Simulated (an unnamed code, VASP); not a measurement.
# Si26C27 (V_Si) in two plane-wave programs

One calculation is typed for both programs; each brings its own data sets. How far apart do they land? The cell is taken from a series of runs on this material, whose earlier steps may have relaxed, scaled, displaced or heated it; both programs get it as it stands.

Main program and level: unnamed code; plane waves, with VASP 6.6.1 beside it; r2SCAN.

## Step 1: Set-up

The cell holds 53 atoms: 26 Si and 27 C. Cell: a = 9.519 Å, b = 9.519 Å, c = 9.519 Å, α = 60.0°, β = 60.0°, γ = 60.0°. It derives from SiC (SiC (F-43m)). Nearest the centre at fractional (0.333, 0.667, 0.667): C43 at 2.15 Å, C41 at 2.15 Å, C35 at 2.16 Å, C44 at 2.17 Å, Si25 at 3.14 Å, Si23 at 3.14 Å, Si17 at 3.14 Å, Si11 at 3.14 Å. The cell carries charge −2.

As a file:

```xyz
53
Lattice="0.0000 6.7309 6.7309 6.7309 0.0000 6.7309 6.7309 6.7309 0.0000" Properties=species:S:1:pos:R:3 pbc="T T T"
Si   13.4580    6.7314    6.7293
Si    8.9803    2.2536    6.7296
Si   11.2052    4.5071    6.7083
Si    8.9803    6.7317    2.2515
Si    4.4898    8.9721    8.9700
Si    6.7402   11.2225    8.9693
Si   11.2052    6.7105    4.5050
Si    6.7402    8.9714   11.2203
Si    9.0026    4.5056    4.5035
Si    6.7292    2.2509    8.9797
Si    8.9591    4.5071    8.9545
Si   11.2055    6.7572    8.9547
Si    8.9591    8.9566    4.5050
Si    4.4891    4.4915    4.4894
Si    6.7543    6.7539    4.5035
Si   11.2055    8.9568    6.7551
Si    6.7543    4.5056    6.7518
Si    6.7297    4.4810   11.2098
Si    8.9801    6.7314   11.2073
Si   11.2305    8.9818   11.2094
Si    8.9801   11.2094    6.7293
Si    4.5023    6.7317    6.7296
Si    6.7558    8.9566    6.7083
Si    4.4996    4.4805    8.9797
Si    6.7558    6.7105    8.9545
Si    9.0059    8.9568    8.9547
C     1.1277    1.1227    1.1206
C     3.3712    3.3687    1.1204
C     5.6130    5.6110    1.1201
C     3.3712    1.1225    3.3666
C     5.6152    3.3665    3.3644
C     7.8593    5.6106    3.3666
C     5.6130    1.1222    5.6089
C     7.8593    3.3687    5.6085
C    10.2242    5.4879    5.4857
C     1.1386    3.3659    3.3638
C     3.3709    5.6110    3.3622
C     5.6152    7.8417    3.3644
C     3.3709    3.3644    5.6089
C     5.6174    5.6106    5.6085
C     7.7365    7.9755    5.4857
C     5.6152    3.3665    7.8396
C     7.7365    5.4879    7.9734
C    10.2286    7.9800    7.9779
C     1.1276    5.6098    5.6077
C     3.3713    7.8536    5.6079
C     5.6146   10.0969    5.6187
C     3.3713    5.6100    7.8515
C     5.6174    7.8534    7.8513
C     7.8597   10.0953    7.8510
C     5.6146    5.6209   10.0948
C     7.8597    7.8531   10.0932
C    10.0903   10.0974   10.0953
```

## Step 2: unnamed code: single point, r2SCAN

The unnamed code runs on its PAW soft_1 files.

With cell and atoms fixed, the geometry can't cause a difference; cores, projectors, grids and the points listed under the comparison can.

Contents of input.yaml:

```yaml
crystal:
  checkpoint: "../qm2_M2.relax.run"
  host: checkpoint
total_charge: -2
basis:
  ecutwfc: 500
  xc_grid: 2
hamiltonian:
  xc: r2scan
  pseudopotentials: { kind: paw, paw: { folder: soft_1 } }
kpoints:
  mp_grid: { grid: [2, 2, 2], shift: [0.5, 0.5, 0.5] }
magnetization:
  spin_polarized: true
  initial_magnetization: 2
  spin_locking: { lock_magnetization: hard }
scf:
  occupations: { method: fermi_dirac, width: 0.01 }
  max_iter: 60
output:
  forces: true
  eigenvalues: true
  charged_corrections:
    epsilon: 7.06
    static_epsilon: 10.43
    defect_position: [0.333333, 0.666667, 0.666667]
  eigenstates: { localisation: true }
  populations: true
  efg: {}
checkpoint:
  read: "../qm2_M2.relax.run"
  write: "../qm2_M2.point.run"
  compress: false
  write_wavefunctions: false
  write_every: 100000
```

Started as:

```sh
$ dft run input.yaml --threads 8 --pin off --max-ram 15073MiB --backend cpu --events-out ev --progress --plain --runs-dir out
```

Numbers of over 12 decimals in the logs are rounded to 6 here.

The log of the run:

```text
Warning: This run holds its total moment fixed (magnetization.spin_locking.lock_magnetization: hard) and mixes its density by anderson or broyden (scf.mixing.algorithm, typed or taken by auto). Slabs with a fixed moment have converged under broyden above another state at the same moment, at the default mixing steps and at smaller ones, and under scf.lower_state_search: standard, light or off a state that such a mixer [...]
crystal.checkpoint: the structure is that of <dir>, a `relax` run, at its step 6: its result, under r2scan at a charge of -2 e; 53 atoms read, 0 with a starting moment; crystal.structure_sha256 for this input is
Engine: dft, x86_64-unknown-linux-gnu
Pseudopotentials: kind: paw
Pseudopotential: Si, paw, valence charge 4, recommended cutoff 500 eV (meta_gga), soft_1/Si.paw
Pseudopotential: C, paw, valence charge 4, recommended cutoff 500 eV (meta_gga), soft_1/C.paw
Functional definition: r2SCAN
  parameter k0 = 0.174
  parameter k1 = 0.065
  parameter a1 = 4.9479
  exchange = r2scan_x(k0 = k0, k1 = k1, a1 = a1)
  correlation = r2scan_c
Crystal: 53 atoms, lattice volume = 609.897 Å³
Basis set: ecut = 500 eV, 15473 PW (Γ), exchange–correlation on 144×144×144 points (8 copies of the dense FFT grid, shifted against one another)
Bands: 161, of which v1, the nominal top of the filled ones, is band 107 counted from 1 (106 counted from 0)
Symmetry: 1 space group operations
Space group: P1 (ITA 1), of the structure as read, at distance tolerance 8.5e-5 Å
Magnetic group: BNS 1.1 (UNI 1), of the structure as read, at distance tolerance 8.5e-5 Å
k-points: 4 of 8 (time reversal used)
Non-local potential: Si, projectors of the file, l = 0: 2, l = 1: 2, l = 2: 1
Non-local potential: C, projectors of the file, l = 0: 2, l = 1: 2, l = 2: 1
PAW form: soft (Blöchl's): semilocal exchange-correlation on the pseudo side does not see the compensation charge
PAW frozen core: Si, regenerated for the run's functional (the file was generated under x = pbe(κ = 0.804, μ = 0.219515), c = pbe(β = 0.066725))
PAW frozen core: C, regenerated for the run's functional (the file was generated under x = pbe(κ = 0.804, μ = 0.219515), c = pbe(β = 0.066725))
PAW one-centre angular grid: Si, 302 points (default); XC on 160 Gauss nodes
PAW one-centre angular grid: C, 302 points (default); XC on 219 of its mesh's 2255 points in the sphere
Initial density: read from a saved state, or passed on in memory by an earlier SCF of this step, an earlier step, the calling program or the single point that the run made first
Stability of the state it starts from, as read at its close in the collinear treatment: not read, because the mixer in use, unlike msr1, does not test its closes by its own steps (another_mixer); its run was given moments
Starting moments: Σ|m| = 2 μB on 53 of 53 sites; this step starts from the density that it was given
Initial wavefunctions: those read from a saved state, or passed on in memory by an earlier step or the calling program
Functional: x = r2scan, c = r2scan; τ floored in thin density (d = 2e-4 eV/Å³)
iter 1 solved again at ethr=2.36e-11 eV; its pass at ethr=3.10e-3 eV (dr2=5.05e-8 eV) is discarded
SCF iter   1: F=—  HF=-23398.808778 eV  |F-HF|=—  |Δ(HF+E_count)|=         —  Δρ=1.35e-6 (↑1.31e-6 ↓1.35e-6)  dr2=5.04e-8  dr2_τ=1.78e-10  dr2_m=3.06e-11  M=2.000 μB ∫|m|=2.289 μB  β_m=1.20  ethr=2.36e-11  ⟨swp⟩=1.0  Hψ=3600  notcnv=0
preconditioner: auto → Resta (q_TF=auto, 2.291 Å⁻¹)  ε∞=4.4  [insulator: Δε(μ)=0.236 eV  Ē_g=11.993 eV  σ=0.010 eV  W_gap=1.00  n_scr=136 (ndim 8)  ℏωp=22.0 eV  f_vac=0.000  D(μ)=0.00/eV (n_scr^D=0)  ε∞_Penn≈4.4]
spin=Collinear: Resta preconditioning applied to the charge; magnetization (m = ρ↑ − ρ↓) channel mixes plain (no charge-response kernel on spin).
SCF iter   2: F=-23398.808778 eV  HF=-23398.808778 eV  |F-HF|=1.30e-8  |Δ(HF+E_count)|=   9.16e-9  Δρ=1.04e-6 (↑1.03e-6 ↓1.04e-6)  dr2=3.10e-8  dr2_τ=1.07e-10  dr2_m=6.97e-12  M=2.000 μB ∫|m|=2.289 μB  ethr=2.36e-11  ⟨swp⟩=3.0  Hψ=2287  notcnv=0
SCF 1 converged in 2 iterations: F = -23398.808778 eV  dr2 = 3.10e-8
  greatest PAW one-centre occupation: 0.676 electrons in one spin orbital (limit 2), on the C atom at site 29 (counted from 0), in its partial waves of l = 0
this state was not tested for a lower state beside it, because the mixer in use, unlike msr1, does not test its closes by its own steps (another_mixer; see scf.mixing.algorithm and scf.lower_state_search)
[...]
atom  53  C  V_zz =    -0.433718   η = 0.3014   by run symmetry: allowed
            electrostatic potential = -416.509943 V   contact ρ = 865.909411 e/Å³   contact ρ_s (e/Å³): all electrons +0.076314, valence +0.120941
--- Charged-cell corrections in eV (Makov–Payne, q = -2.000 e, ε = 7.060 of the electrons, 10.430 with the ions) ---
  F (periodic)     = -23398.808778  (uncorrected; the corrections below are reported, never added to it)
  E_corr1          = +1.389306  (monopole, q²α_M/2εL)
  F Makov-Payne    = n/a  (the rows are of the electrons' constant alone; dft place-levels tells what screens the charge)
  no potential alignment in this run, which stands beside a crystal: run the host's input off dft write-host-input, and read the two finished runs by dft place-levels (neither reads a slab, a wire or a sheet, whose cell leaves a vacuum)
--- Band table (eV; the first three rows and the last of 8) ---
  k-point 0 ↑: bands = [... 103 lower, 7.5852, 7.5853, 8.4715, 8.7641, 8.7646, 10.7660, 10.7661, 10.7796, ... 50 higher]
  k-point 1 ↑: bands = [... 103 lower, 7.2618, 7.4986, 7.9631, 8.6876, 8.7118, 10.2281, 11.3172, 11.3613, ... 50 higher]
  k-point 2 ↑: bands = [... 103 lower, 7.2618, 7.4986, 7.9628, 8.6876, 8.7120, 10.2281, 11.3173, 11.3612, ... 50 higher]
  k-point 3 ↓: bands = [... 103 lower, 7.5630, 8.1532, 8.9905, 9.7264, 9.8414, 10.2523, 11.3568, 11.3730, ... 50 higher]
--- Löwdin populations: 53 sites ---
  site symbol       q [e]    m [muB]
     0     Si      3.0310    -0.0008
     1      C      4.9338     0.0011
     2     Si      3.0311    -0.0006
     3      C      4.9358     0.0039
     4     Si      3.0144    -0.0204
     5      C      4.9357     0.0048
     6     Si      3.0311    -0.0006
     7      C      4.9358     0.0039
     8     Si      3.0350    -0.0032
     9      C      4.9323    -0.0001
    10     Si      3.0347    -0.0023
    11      C      4.9356     0.0046
    12     Si      3.0144    -0.0204
    13      C      4.9356     0.0048
    14     Si      3.0347    -0.0023
    15      C      4.9356     0.0046
    16     Si      3.0125    -0.0184
    17      C      4.9016     0.4652
    18     Si      3.0352    -0.0061
    19      C      4.9357     0.0625
    20     Si      3.0144    -0.0204
    21      C      4.9356     0.0048
    22     Si      3.0120    -0.0174
    23      C      4.9379     0.0570
[...]
45     Si      3.0144    -0.0204
    46      C      4.9356     0.0048
    47     Si      3.0352    -0.0061
    48      C      4.9357     0.0624
    49     Si      3.0144    -0.0204
    50      C      4.9356     0.0048
    51     Si      3.0119    -0.0174
    52      C      4.9380     0.0569
  spilling = 0.010464 (of n_electrons = 214.000000)
```

Run time: 11 s. Hardware: 8 threads of AMD EPYC 9R45 (Zen 5), shared host; peak memory 4.5 GiB.

## Step 3: VASP: single point, r2SCAN

The same cell, functional, mesh and smearing now go to VASP, with its own data sets.

Lines of VASP's logs that name or quote its potential files are left out.

Contents of INCAR:

```
SYSTEM = Si26C27
PREC = Accurate
ENCUT = 580
EDIFF = 1E-06
NELM = 200
ISMEAR = -1
SIGMA = 0.01
LREAL = Auto
ALGO = Normal
METAGGA = R2SCAN
LASPH = .TRUE.
NELECT = 214
NBANDS = 144
ISPIN = 2
MAGMOM = -0 -0 -0 -0 -0 -0 -0 -0 -0 -0 -0 -0 -0 -0 -0 -0 -0 -0 -0 -0 -0 -0 -0 -0 -0 -0 0 0 0 0 0 0 0 0 0.25 0.04 0 0.04 0 0 0.25 0.04 0.25 0.23 0 0 0.04 0 0 0 0.04 0 0.04
LORBIT = 11
LWAVE = .FALSE.
LCHARG = .FALSE.
ISIF = 2
ISYM = 0
NUPDOWN = 2
GGA_COMPAT = .FALSE.
LMIXTAU = .TRUE.
KPAR = 4
```

Contents of POSCAR:

```
Si26C27
1.0
    0.0000000000      6.7309353901      6.7309353901
    6.7309353901      0.0000000000      6.7309353901
    6.7309353901      6.7309353901      0.0000000000
Si C
26 27
Direct
    0.0001965603      0.9995583087      0.9998731240
    0.0002099831      0.9995858439      0.3346031454
    0.0007594761      0.9958833946      0.6688536357
    0.0002099831      0.3342883301      0.9999006592
    0.9992837309      0.3333620779      0.3336768932
    0.9992335415      0.3333118885      0.6680627948
    0.0007594761      0.6685388204      0.9961982099
    0.9992335415      0.6677479795      0.3336267038
    0.0004903645      0.6685887669      0.6689035822
    0.3343821233      0.9997141861      0.0000290013
    0.3344604734      0.9958833946      0.3351526384
    0.3347562413      0.9956247976      0.6691494036
    0.3344604734      0.3348378231      0.9961982099
    0.3336696325      0.3333118885      0.3336267038
    0.3345104199      0.3345687115      0.6689035822
    0.3347562413      0.6688345883      0.9959396129
    0.3345104199      0.6685887669      0.3348835268
    0.6656696351      0.9997479821      0.0000627974
    0.6654799617      0.9995583087      0.3345897226
    0.6656358390      0.9997141861      0.6687752856
    0.6654799617      0.3342749073      0.9998731240
    0.6655074969      0.3342883301      0.3346031454
    0.6618050476      0.3348378231      0.6688536357
    0.6656358390      0.6684604703      0.0000290013
    0.6618050476      0.6685388204      0.3351526384
    0.6615464506      0.6688345883      0.6691494036
    0.0828649254      0.0836131561      0.0839279714
    0.0830428426      0.0834114237      0.4174360049
    0.0830535584      0.0833554528      0.7505588574
    0.0830428426      0.4171211896      0.0837262390
    0.0828794098      0.4169577568      0.4172725721
    0.0830432401      0.4171215871      0.7505181648
    0.0830535584      0.7502440421      0.0836702681
    0.0830432401      0.7502033495      0.4174364024
    0.0556705850      0.7593329338      0.7596477491
    0.4153343916      0.0844208571      0.0847356724
    0.4161656950      0.0833554528      0.4174467207
    0.4153135041      0.0845259146      0.7497066664
    0.4161656950      0.4171319054      0.0836702681
    0.4161250025      0.4171215871      0.4174364024
    0.4252545868      0.3897489320      0.7596477491
    0.4153135041      0.7493918511      0.0848407299
    0.4252545868      0.7593329338      0.3900637473
    0.4255878189      0.7596661659      0.7599809812
    0.7495236768      0.0836020238      0.0839168391
    0.7495348091      0.0836131561      0.4172580877
    0.7503425101      0.0844208571      0.7497275539
    0.7495348091      0.4169432724      0.0839279714
    0.7493330767      0.4171211896      0.4174360049
    0.7492771058      0.4171319054      0.7505588574
    0.7503425101      0.7494127386      0.0847356724
    0.7492771058      0.7502440421      0.4174467207
    0.7504475676      0.7493918511      0.7497066664
```

Contents of KPOINTS:

```
Points of the shifted mesh
8
Reciprocal
 0.2500000000  0.2500000000  0.2500000000 1
 0.2500000000  0.2500000000  0.7500000000 1
 0.2500000000  0.7500000000  0.2500000000 1
 0.2500000000  0.7500000000  0.7500000000 1
 0.7500000000  0.2500000000  0.2500000000 1
 0.7500000000  0.2500000000  0.7500000000 1
 0.7500000000  0.7500000000  0.2500000000 1
 0.7500000000  0.7500000000  0.7500000000 1
```

The projector-augmented-wave data sets are Si and C (PBE family, release 64).

Started as:

```sh
$ mpirun -np 8 vasp_std
```

The log of the run:

```text
[banner, memory and clock lines left out]
running    8 mpi-ranks, on    1 nodes
[...]
|                                                                             |
|           W    W    AA    RRRRR   N    N  II  N    N   GGGG   !!!           |
|           W    W   A  A   R    R  NN   N  II  NN   N  G    G  !!!           |
|           W    W  A    A  R    R  N N  N  II  N N  N  G       !!!           |
|           W WW W  AAAAAA  RRRRR   N  N N  II  N  N N  G  GGG   !            |
|           WW  WW  A    A  R   R   N   NN  II  N   NN  G    G                |
|           W    W  A    A  R    R  N    N  II  N    N   GGGG   !!!           |
|                                                                             |
|     For optimal performance we recommend to set                             |
|       NCORE = 2 up to number-of-cores-per-socket                            |
|     NCORE specifies how many cores store one orbital (NPAR=cpu/NCORE).      |
|     This setting can greatly improve the performance of VASP for DFT.       |
[...]
DAV:   5    -0.565193137070E+03   -0.71380E-01   -0.71272E-01  5640   0.198E+00BRMIX: very serious problems
 the old and the new charge density differ
 old charge density:   212.00000 new  214.00000
BRMIX: very serious problems
 the old and the new charge density differ
 old charge density:   212.00000 new  214.00000
BRMIX: very serious problems
 the old and the new charge density differ
 old charge density:   212.00000 new  214.00000
BRMIX: very serious problems
 the old and the new charge density differ
 old charge density:   212.00000 new  214.00000
    0.431E+01
DAV:   6    -0.507933181095E+03    0.57260E+02   -0.14554E+02  5256   0.230E+01    0.239E+01
DAV:   7    -0.481994512531E+03    0.25939E+02   -0.10008E+01  5248   0.821E+00    0.103E+01
DAV:   8    -0.485734851390E+03   -0.37403E+01   -0.11614E+01  5264   0.869E+00    0.548E+00
DAV:   9    -0.486401787357E+03   -0.66694E+00   -0.27965E+00  5152   0.529E+00    0.181E+00
[...]
DAV:  19    -0.487527506527E+03   -0.29623E-05   -0.46942E-06  4592   0.599E-03    0.421E-03
DAV:  20    -0.487527507865E+03   -0.13377E-05   -0.86312E-07  2864   0.283E-03    0.358E-03
DAV:  21    -0.487527508180E+03   -0.31569E-06   -0.45320E-07  2688   0.189E-03
   1 F= -.48752751E+03 E0= -.48752751E+03  d E =-.793975E-06  mag=     2.0000
```

Parts of OUTCAR (step 3):

```text
  FREE ENERGIE OF THE ION-ELECTRON SYSTEM (eV)
  ---------------------------------------------------
  free  energy   TOTEN  =      -487.5275081804 eV

  energy  without entropy=     -487.5275073865  energy(sigma->0) =     -487.52750778

 magnetization (x)
# of ion       s       p       d       tot
------------------------------------------
    1       -0.000  -0.000   0.000  -0.001
    2       -0.000  -0.000   0.000  -0.000
    3       -0.003  -0.005   0.000  -0.007
    4       -0.000  -0.000   0.000  -0.000
    5       -0.001  -0.001   0.000  -0.001
    6       -0.000  -0.001   0.000  -0.001
    7       -0.003  -0.005   0.000  -0.007
    8       -0.000  -0.001   0.000  -0.001
    9       -0.002  -0.005   0.000  -0.007
   10       -0.001  -0.001   0.000  -0.002
   11       -0.003  -0.005   0.000  -0.007
   12       -0.002  -0.004   0.000  -0.007
   13       -0.003  -0.005   0.000  -0.007
[...]
--------------------------------------------------
tot          0.066   1.012   0.000   1.079

[... 1 further part left out ...]
```

The cell is charged against a uniform background.

The run ends at a pressure of -10.12 GPa, with forces up to 0.0074 eV/Å.

## Step 4: Differences

Known differences besides the potentials themselves: VASP starts from the moments at which the unnamed code ended; VASP keeps PBE cores, the unnamed code makes them for the functional; the cutoff is 500 eV in the unnamed code and 580 eV in VASP (PREC = Accurate, projectors in real space); site moments are counted in spheres of each program's own size. Total energies have different zeros and are not compared.

Compared:

```csv
quantity,unnamed code,VASP,difference
"total moment, fixed by the input (μB)",2.00,2.00,0.00
moment on C41 (μB),0.25,0.24,+0.02
moment on C43 (μB),0.25,0.24,+0.02
moment on C35 (μB),0.25,0.24,+0.01
moment on C44 (μB),0.23,0.22,+0.01
```

The largest component of a force difference here is 8 meV/Å. The cell carries a charge of -2 e against a uniform background, so its pressure also hangs on how the neutralising background is counted, and in a defect's cell a gap may be the spacing between its levels.

## Step 5: What came out

| Quantity | Value |
| --- | --- |
| difference in moment on C41 (single point, r2SCAN) | 0.015 μB |

In words: The difference in moment on C41 is 0.015 μB (single point, r2SCAN). Such differences can come from data sets, numerical settings and the points named under the comparisons, not from the functional's error against experiment.

[Lines on the potential files, build, host, timing and source positions are cut from VASP's logs without a mark.]

[Logs are printed without paths, hosts, clocks, repeated set-up lines and the standing remarks that a program may print on its own settings, such as how far it seeks lower states.]

[Hosts, paths, dates, database ids (printed as entryN), source tags and the programs' standing remarks are cut or masked in the printed files.]

[VASP runs that did not converge can be left out without a line of their own.]
